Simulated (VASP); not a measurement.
Elastic constants (GPa) of a crystal from LDA (Ceperley-Alder, Perdew-Zunger), VASP's LDA PAW potentials (set 64) run with VASP 6.6.1:

```tsv
	xx	yy	zz	yz	xz	xy
xx	207.3	66.0	50.7	0.0	0.0	0.0
yy	66.0	207.3	50.7	0.0	0.0	0.0
zz	50.7	50.7	102.0	0.0	0.0	0.0
yz	0.0	0.0	0.0	63.1	0.0	0.0
xz	0.0	0.0	0.0	0.0	63.1	0.0
xy	0.0	0.0	0.0	0.0	0.0	70.6
```

Finite-difference elastic constants of metals are sensitive to mesh and smearing; shear constants can be off by tens of GPa.

Q: Work out the Voigt, Reuss and Hill moduli, Young's modulus and Poisson's ratio.

A: All eigenvalues are positive (smallest 63.1 GPa), so the crystal is stable. K_V = (C11+C22+C33+2(C12+C13+C23))/9 = (516.6 + 2×167.4)/9 = 94.6 GPa; G_V = (516.6 − 167.4 + 3×196.8)/15 = 62.6 GPa. From the compliances, K_R = 82.8 GPa and G_R = 58.8 GPa. Hill: K = 88.7 GPa, G = 60.7 GPa, E = 9KG/(3K+G) = 148.4 GPa, ν = (3K−2G)/(2(3K+G)) = 0.221. K/G = 1.46, below Pugh's 1.75; universal anisotropy A^U = 0.47.

Q: With a density of 6.48 g/cm³, what are the mean sound speeds?

A: v_l = √((K+4G/3)/ρ) = 5.12 km/s and v_t = √(G/ρ) = 3.06 km/s. The crystal is YGa2 (space group P6/mmm), hexagonal.

The structure comes from a measured YGa2 entry (P6/mmm) of the Crystallography Open Database, whose conditions weren't checked. It was relaxed first, which changed the volume by -8 %. The electron count is odd and the run is not spin-polarised, which forces a metal.
